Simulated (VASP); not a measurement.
# Cd4TeSe3 (P1) in VASP: single point with PBEsol

Aim: the single point of Cd4TeSe3 with PBEsol.

Program: VASP 6.6.1. These are calculated values, not measurements. Logs are shortened: lines on timing, memory, paths and dates and some standing lists are left out, and cuts for length are marked.

### 1 The cell of the first run

The typed cell holds 64 atoms: a = 12.365 Å, b = 12.365 Å, c = 12.365 Å, α = 90.00°, β = 90.00°, γ = 90.00°.

### 2 Single point, PBEsol

The input, INCAR:

```
  PREC = Accurate
  ENCUT = 500
  EDIFF = 1E-6
  ISMEAR = -1
  SIGMA = 0.05
  LREAL = Auto
  LASPH = T
  NELM = 120
  ALGO = Normal
  ISIF = 2
  LWAVE = F
  LCHARG = F
  GGA = PS
  ISYM = -1
  NBANDS = 326
  GGA_COMPAT = F
```

The input, KPOINTS:

```
explicit points
1
Reciprocal
  0.25000000   0.25000000   0.25000000 1
```

The input, POSCAR:

```
Cd4TeSe3
1.0
   12.3651908478      0.0000000000      0.0000000000
    0.0000000000     12.3651908478      0.0000000000
    0.0000000000      0.0000000000     12.3651908478
Cd Te Se
32 8 24
Direct
    0.9958930000      0.9934580000      0.9931080000
    0.0018640000      0.9982540000      0.5152030000
    0.0023840000      0.5023490000      0.9954980000
    0.0009960000      0.5019140000      0.5138690000
    0.4938580000      0.9936410000      0.9913990000
    0.4948400000      0.9925570000      0.4969790000
    0.5003740000      0.5026570000      0.9983030000
    0.4934210000      0.5068340000      0.5085380000
    0.2555880000      0.2579340000      0.9918560000
    0.2558060000      0.2432310000      0.5084250000
    0.2508670000      0.7505350000      0.9968490000
    0.2556120000      0.7418000000      0.5078890000
    0.7539830000      0.2544250000      0.9912030000
    0.7545100000      0.2581880000      0.5089830000
    0.7485950000      0.7474130000      0.9969260000
    0.7431460000      0.7553330000      0.5080990000
    0.2618700000      0.9986750000      0.2481830000
    0.2505820000      0.9977610000      0.7517800000
    0.2556770000      0.5086640000      0.2441140000
    0.2502940000      0.5015250000      0.7533470000
    0.7485840000      0.9863620000      0.2497360000
    0.7537900000      0.9941820000      0.7588150000
    0.7482300000      0.5021410000      0.2359830000
    0.7483300000      0.5036460000      0.7519710000
    0.9944140000      0.2581410000      0.2424120000
    0.0026860000      0.2498920000      0.7531630000
    0.0021380000      0.7496670000      0.2371840000
    0.0004070000      0.7482380000      0.7527000000
    0.4872170000      0.2505220000      0.2489520000
    0.4947230000      0.2574410000      0.7575550000
    0.5001520000      0.7480610000      0.2488880000
    0.4986740000      0.7501180000      0.7522920000
    0.1272300000      0.1247470000      0.1190260000
    0.6230410000      0.1233550000      0.1208500000
    0.6218380000      0.1228080000      0.6298300000
    0.8750410000      0.1225510000      0.3768200000
    0.8732000000      0.6267340000      0.3754590000
    0.1292900000      0.3770850000      0.3773040000
    0.1283080000      0.8721740000      0.3770990000
    0.6208660000      0.3792570000      0.3748770000
    0.1271450000      0.1245070000      0.6319780000
    0.1274520000      0.6249380000      0.1176050000
    0.1267520000      0.6255550000      0.6319980000
    0.6218890000      0.6278480000      0.1199400000
    0.6222550000      0.6267340000      0.6296480000
    0.3745520000      0.3797390000      0.1203510000
    0.3722840000      0.3770920000      0.6292050000
    0.3769770000      0.8700710000      0.1215860000
    0.3742700000      0.8724620000      0.6279490000
    0.8744340000      0.3797150000      0.1150690000
    0.8767410000      0.3776120000      0.6349690000
    0.8727440000      0.8708620000      0.1182690000
    0.8741070000      0.8718120000      0.6315580000
    0.3748600000      0.1228110000      0.3776230000
    0.3728260000      0.1244910000      0.8726090000
    0.3768150000      0.6266290000      0.3748830000
    0.3749830000      0.6251640000      0.8747630000
    0.8769650000      0.1246980000      0.8731500000
    0.8746140000      0.6250220000      0.8744310000
    0.1250330000      0.3773620000      0.8725630000
    0.1253340000      0.8724210000      0.8728160000
    0.6244170000      0.3794230000      0.8747820000
    0.6205770000      0.8701940000      0.3754810000
    0.6239410000      0.8705290000      0.8748480000
```

Potentials or basis: VASP PAW PBE potentials, release 64 (Cd, Te, Se).

On the command line:

```sh
> cat potpaw_PBE.64/Cd/POTCAR potpaw_PBE.64/Te/POTCAR potpaw_PBE.64/Se/POTCAR > POTCAR
> mpirun -np 1 vasp_std > vasp.out
```

OUTCAR:

```text
PREC = Accurate
   ENCUT = 500
   EDIFF = 1E-6
   ISMEAR = -1
   LREAL = Auto
   LASPH = T
   NELM = 120
   ISIF = 2
   GGA = PS
   ISYM = -1

 ion  position               nearest neighbor table
   1  0.996  0.993  0.993-  58 2.65  52 2.65  61 2.65  33 2.77
   2  0.002  0.998  0.515-  41 2.63  53 2.65  36 2.78  39 2.79
   3  0.002  0.502  0.995-  42 2.64  50 2.64  60 2.65  59 2.65
   4  0.001  0.502  0.514-  43 2.62  51 2.64  38 2.78  37 2.79
   5  0.494  0.994  0.991-  64 2.64  48 2.65  55 2.65  34 2.77
   6  0.495  0.993  0.497-  63 2.64  54 2.64  49 2.66  35 2.79
[... 56 lines left out ...]
  63  0.621  0.870  0.375-  31 2.64   6 2.64  21 2.64  16 2.65
  64  0.624  0.871  0.875-  32 2.63  15 2.64  22 2.64   5 2.64

IMPORTANT INFORMATION: All symmetrisations will be switched off!
NOSYMM: (Re-)initialisation of all symmetry stuff for point group C_1.

----------------------------------------------------------------------------------------

                                     Primitive cell

  volume of cell :    1890.6123

  direct lattice vectors                    reciprocal lattice vectors
    12.365190848  0.000000000  0.000000000     0.080872185  0.000000000  0.000000000
     0.000000000 12.365190848  0.000000000     0.000000000  0.080872185  0.000000000
     0.000000000  0.000000000 12.365190848     0.000000000  0.000000000  0.080872185

  length of vectors
    12.365190848 12.365190848 12.365190848     0.080872185  0.080872185  0.080872185

  position of ions in fractional coordinates (direct lattice)
     0.995893000  0.993458000  0.993108000
     0.001864000  0.998254000  0.515203000
     0.002384000  0.502349000  0.995498000
     0.000996000  0.501914000  0.513869000
     0.493858000  0.993641000  0.991399000
     0.494840000  0.992557000  0.496979000
[... 56 lines left out ...]
     0.620577000  0.870194000  0.375481000
     0.623941000  0.870529000  0.874848000

  ion indices of the primitive-cell ions
   primitive index   ion index
                 1           1
                 2           2
                 3           3
                 4           4
                 5           5
                 6           6
[... 56 lines left out ...]
                63          63
                64          64

----------------------------------------------------------------------------------------

 KPOINTS: explicit points

Read explicit list of k-points.

 Found      1 k-points:

 Following reciprocal coordinates:
            Coordinates               Weight
  0.250000  0.250000  0.250000      1.000000
   k-points           NKPTS =      1   k-points in BZ     NKDIM =      1   number of bands    NBANDS=    326
   number of dos      NEDOS =    301   number of ions     NIONS =     64
   total plane-waves  NPLWV = 729000
   dimension x,y,z NGX =    90 NGY =   90 NGZ =   90
   dimension x,y,z NGXF=   180 NGYF=  180 NGZF=  180
   ions per type =              32   8  24
   NGX,Y,Z   is equivalent  to a cutoff of  12.10, 12.10, 12.10 a.u.
   NGXF,Y,Z  is equivalent  to a cutoff of  24.20, 24.20, 24.20 a.u.
 SYSTEM =  unknown system
   PREC   = accura    normal or accurate (medium, high low for compatibility)
   ISTART =      0    job   : 0-new  1-cont  2-samecut
   ICHARG =      2    charge: 1-file 2-atom 10-const
   ISPIN  =      1    spin polarized calculation?
   LNONCOLLINEAR =      F non collinear calculations
   LSORBIT =      F    spin-orbit coupling
   LASPH  =      T    aspherical Exc in radial PAW
   ENCUT  =  500.0 eV  36.75 Ry    6.06 a.u.  22.54 22.54 22.54*2*pi/ulx,y,z
   NELM   =    120;   NELMIN=  2; NELMDL= -5     # of ELM steps
   EDIFF  = 0.1E-05   stopping-criterion for ELM
   LREAL  =      T    real-space projection
   EDIFFG = 0.1E-04   stopping-criterion for IOM
   NSW    =      0    number of steps for IOM
   IBRION =     -1    ionic relax: 0-MD 1-quasi-New 2-CG
   NFREE  =      0    steps in history (QN), initial steepest desc. (CG)
   ISIF   =      2    stress and relaxation
   ISYM   =     -1    0-nonsym 1-usesym 2-fastsym
   POTIM  = 0.5000    time-step for ionic-motion
   TEBEG  =    0.0;   TEEND  =   0.0 temperature during run
   PSTRESS=    0.0 pullay stress
   NELECT =     576.0000    total number of electrons
   NUPDOWN=      -1.0000    fix difference up-down
   EMIN   =  10.00;   EMAX   =-10.00  energy-range for DOS
   EFERMI =   0.00;   METHOD = LEGACY
   ISMEAR =    -1;   SIGMA  =   0.05  broadening in eV -4-tet -1-fermi 0-gaus
   EFERMI_NEDOS =   21; number of points for ismear=-14 and -15
   IALGO  =     38    algorithm
   IMIX   =      4    mixing-type and parameters
     AMIX     =   0.40;   BMIX     =  1.00
     AMIX_MAG =   1.60;   BMIX_MAG =  1.00
  volume/ion in A,a.u.               =      29.54       199.35
  Fermi-wavevector in a.u.,A,eV,Ry     =   1.101577  2.081679 16.510285  1.213472
  Thomas-Fermi vector in A             =   2.238006
   LORBIT       =      0    0 simple, 1 ext, 2 COOP (PROOUT), +10 PAW based schemes
   GGA     = PS    functional components
   LHFCALC =     F    Hartree Fock is set to
   AEXX    =    0.0000 exact exchange contribution
   IVDW    =     0    specifies the selected vdW correction
   LEPSILON=     F    determine dielectric tensor
   LRPA    =     F    only Hartree local field effects (RPA)
 non-spin polarized calculation
  energy-cutoff  :      500.00
  volume of cell :     1890.61
 maximum number of plane-waves:     48002
 NGX is ok and might be reduce to    90
   NGX = 45   NGY = 45   NGZ = 45

 number of electron     576.0000029 magnetization

 Free energy of the ion-electron system (eV)
  ---------------------------------------------------
  ext. energy  EPLUGINS =         0.00000000
  ---------------------------------------------------
  free energy    TOTEN  =      -191.72938477 eV

  energy without entropy =     -191.72938379  energy(sigma->0) =     -191.72938428

 E-fermi :   1.9541     XC(G=0):  -9.0230

 val. band max:        1.1830270458   @ k =   0.2500   0.2500   0.2500
 cond. band min:       2.7047843361   @ k =   0.2500   0.2500   0.2500
 fundamental gap:      1.5217572902
 Fermi energy:         1.9541052269

 k-point     1 :       0.2500    0.2500    0.2500
  band No.  band energies     occupation
      1     -11.3647      2.00000
      2     -11.2713      2.00000
      3     -11.2569      2.00000
      4     -11.2288      2.00000
      5     -11.1866      2.00000
      6     -11.1718      2.00000
[... 292 lines left out ...]
    299       4.1415      0.00000
    300       4.3506      0.00000
 [bands above 300 left out]

------------------------ aborting loop because EDIFF is reached ----------------------------------------

  FORCE on cell =-STRESS in cart. coord.  units (eV):
  Direction    XX          YY          ZZ          XY          YZ          ZX
  --------------------------------------------------------------------------------------
  -------------------------------------------------------------------------------------
  Total        3.4441451      3.3419157      3.1807974     -1.8684758     -2.0185193     -2.0118268
  in kB        2.9187006      2.8320675      2.6955297     -1.5834181     -1.7105706     -1.7048992
  external PRESSURE =       2.8154326 kB  Pullay stress =       0.0000000 kB

 VOLUME and BASIS-vectors are now :
 -----------------------------------------------------------------------------
  energy-cutoff  :      500.00
  volume of cell :     1890.61
      direct lattice vectors                 reciprocal lattice vectors
    12.365190848  0.000000000  0.000000000     0.080872185  0.000000000  0.000000000
     0.000000000 12.365190848  0.000000000     0.000000000  0.080872185  0.000000000
     0.000000000  0.000000000 12.365190848     0.000000000  0.000000000  0.080872185

 POSITION                                       TOTAL-FORCE (eV/Angst)
 -----------------------------------------------------------------------------------
     12.31441     12.28430     12.27997         0.002554      0.008888      0.001273
      0.02305     12.34360      6.37058         0.003948     -0.000558     -0.019536
      0.02948      6.21164     12.30952         0.008699      0.004320     -0.004926
      0.01232      6.20626      6.35409        -0.007473     -0.002275     -0.022440
      6.10665     12.28656     12.25884         0.002711      0.008905     -0.001212
      6.11879     12.27316      6.14524         0.003998      0.022196     -0.002106
[... 56 lines left out ...]
      7.67355     10.76011      4.64289        -0.000801     -0.010151     -0.010920
      7.71515     10.76426     10.81766         0.002242      0.000785      0.004419
 -----------------------------------------------------------------------------------
    total drift:                                0.016886     -0.037297      0.044227

  FREE ENERGIE OF THE ION-ELECTRON SYSTEM (eV)
  ---------------------------------------------------
  free  energy   TOTEN  =      -191.7293847724 eV

  energy  without entropy=     -191.7293837860  energy(sigma->0) =     -191.72938428
```

Wall time 23 min (1 thread of Intel Xeon Platinum 8259CL at 2.50GHz (Skylake/Cascade Lake), shared host); peak memory 1.5 GiB.

What came out:

| Item | Value |
| --- | --- |
| Free energy | -191.7294 eV |
| Pressure | 0.3 GPa |
| Largest force | 0.024 eV/Å |
| Band gap on the k mesh | 1.52 eV |

Forces in eV/Å, atoms in the order of the input:
```
Cd   0.003  0.009  0.001
Cd   0.004 -0.001 -0.020
Cd   0.009  0.004 -0.005
Cd  -0.007 -0.002 -0.022
Cd   0.003  0.009 -0.001
Cd   0.004  0.022 -0.002
Cd   0.005 -0.005  0.000
Cd   0.005  0.002 -0.003
Cd  -0.007 -0.008  0.001
Cd  -0.014  0.000 -0.010
Cd   0.000  0.008 -0.004
Cd  -0.002  0.004 -0.013
Cd  -0.006 -0.011  0.001
Cd  -0.008 -0.008 -0.010
Cd  -0.002  0.005 -0.002
Cd   0.003 -0.003 -0.011
Cd  -0.013 -0.005 -0.004
Cd  -0.005  0.003 -0.011
Cd  -0.006 -0.006  0.014
Cd   0.005  0.003 -0.018
Cd  -0.002  0.015  0.008
Cd  -0.011  0.004 -0.017
Cd  -0.003 -0.004  0.019
Cd  -0.003 -0.010 -0.013
Cd   0.007 -0.013  0.011
Cd  -0.004 -0.010 -0.018
Cd   0.005  0.000  0.011
Cd  -0.004  0.008 -0.014
Cd   0.010 -0.005  0.005
Cd   0.002 -0.006 -0.014
Cd   0.006  0.007  0.005
Cd  -0.001  0.003 -0.008
Te  -0.004  0.002  0.009
Te  -0.007 -0.008  0.016
Te   0.008 -0.010  0.017
Te   0.015 -0.003 -0.002
Te   0.000 -0.001  0.005
Te   0.017  0.006 -0.004
Te  -0.007  0.007 -0.003
Te   0.013 -0.002 -0.005
Se   0.008  0.003  0.009
Se  -0.006 -0.005  0.002
Se   0.008 -0.002  0.013
Se  -0.005 -0.003 -0.002
Se  -0.001  0.001 -0.001
Se   0.000  0.008 -0.007
Se   0.000  0.005  0.010
Se  -0.002  0.002 -0.003
Se  -0.001 -0.007  0.012
Se  -0.006 -0.001 -0.007
Se  -0.002  0.009  0.023
Se  -0.003 -0.002 -0.009
Se   0.006 -0.008  0.014
Se   0.007 -0.003  0.008
Se   0.002  0.000  0.008
Se  -0.010 -0.001  0.000
Se  -0.006  0.006  0.002
Se  -0.001  0.002  0.005
Se   0.001  0.000  0.009
Se  -0.005  0.001  0.020
Se   0.006 -0.002  0.008
Se   0.000  0.007  0.003
Se  -0.001 -0.010 -0.011
Se   0.002  0.001  0.004
```

Stress tensor (GPa, compression positive):
```
 0.29 -0.16 -0.17
-0.16  0.28 -0.17
-0.17 -0.17  0.27
```

Caveat: the PAW data sets were made with another functional, which shifts forces and pressure a little; spin-orbit coupling is left out, which moves the levels of the heavy elements; a shifted mesh leaves out Γ, where band edges can lie.
